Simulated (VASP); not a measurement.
Method: PBEsol GGA, VASP's PBE PAW potentials (set 64) (plane waves; VASP 6.6.1).

Input for VASP

KPOINTS:
```
Regular mesh
0
Gamma
5 5 4
0 0 0
```

**INCAR**
```
# general
SYSTEM  = TiAu4
PREC    = Accurate
ENCUT   = 300   # plane-wave cut-off (eV)
LREAL   = F   # projection in real space or not
LASPH   = T   # aspherical one-centre terms

# electronic loop
EDIFF   = 1E-6   # SCF stop (eV)
NELM    = 100   # most electronic steps
ALGO    = Normal
LMAXMIX = 6

# smearing
ISMEAR  = 0   # Gaussian
SIGMA   = 0.272   # width (eV)

# functional
GGA     = PS

# ions
ISIF    = 2   # forces and stress, cell fixed

# output
LWAVE   = F
LCHARG  = F
```

File POSCAR:
```
TiAu4
1
   -3.2748300000     3.2748300000     1.9818300000
    3.2748300000    -3.2748300000     1.9818300000
    3.2748300000     3.2748300000    -1.9818300000
Ti Au
1 4
Direct
  0.0016540000   0.0083750000   0.0035100000
  0.7704300000   0.5887350000   0.3859600000
  0.2097530000   0.3931140000   0.5947150000
  0.6109360000   0.2160630000   0.8264630000
  0.4072270000   0.7937130000   0.1893520000
```

POTCAR, in this order: Ti_sv Au (PBE.64 set). Program: vasp_std.

Task: What will the output report for the number of irreducible k-points (NKPTS), largest plane-wave count, number of space-group operations, FFT grid (NGX, NGY, NGZ)?

Result: 
| Quantity | Value |
|---|---|
| number of irreducible k-points (NKPTS) | 51 |
| largest plane-wave count | 1016 |
| number of space-group operations | 1 |
| FFT grid (NGX, NGY, NGZ) | 28 × 28 × 28 |

The structure comes from a computed database's TiAu4 entry; how it stands against other phases isn't given here. The cell was not relaxed at this level, atoms are displaced from their ideal sites. The k-mesh is coarse (spacing up to 0.37 per Å, 2π included), so energies and forces from this run may not be converged in it; the setup counts above are exact for these inputs.
